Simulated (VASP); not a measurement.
OSZICAR of a VASP run on Si (diamond):

File OSZICAR:
```
       N       E                     dE             d eps       ncg     rms          rms(c)
DAV:   1     0.371592733146E+01    0.37159E+01   -0.27400E+03   464   0.619E+02
DAV:   2    -0.108038099437E+02   -0.14520E+02   -0.13800E+02   704   0.717E+01
DAV:   3    -0.110137656216E+02   -0.20996E+00   -0.20996E+00   600   0.108E+01
DAV:   4    -0.110147757470E+02   -0.10101E-02   -0.10101E-02   752   0.818E-01
DAV:   5    -0.110147763874E+02   -0.64041E-06   -0.64041E-06   584   0.186E-02    0.475E+00
DAV:   6    -0.108983959387E+02    0.11638E+00   -0.75859E-02   624   0.144E+00    0.290E+00
DAV:   7    -0.108445331349E+02    0.53863E-01   -0.14550E-01   568   0.212E+00    0.175E-01
DAV:   8    -0.108456487025E+02   -0.11156E-02   -0.38370E-03   552   0.466E-01    0.754E-02
DAV:   9    -0.108458461358E+02   -0.19743E-03   -0.18788E-04   656   0.106E-01    0.539E-02
DAV:  10    -0.108458732216E+02   -0.27086E-04   -0.31647E-05   576   0.418E-02    0.769E-03
DAV:  11    -0.108458731520E+02    0.69547E-07   -0.58772E-07   704   0.549E-03    0.220E-03
DAV:  12    -0.108458735004E+02   -0.34833E-06   -0.53862E-07   560   0.580E-03    0.663E-04
DAV:  13    -0.108458735086E+02   -0.82339E-08   -0.16740E-09   624   0.349E-04
   1 F= -.10845874E+02 E0= -.10845874E+02  d E =-.108459E+02
```

### Question
Which electronic solver shows in the log?

### Answer
It is blocked Davidson (ALGO = Normal, or the opening steps of other solvers). The INCAR had ALGO = Normal.

### Question
Can the final energy be trusted as converged?

### Answer
Self-consistency was reached. It stopped with EDIFF = 1E-8, NELM = 100, NSW = 30 and EDIFFG = -0.001 after 1 ionic step (PBE GGA, plane waves, VASP's PBE PAW potentials (set 64)).

The compound is Si in the diamond structure. It was relaxed first.
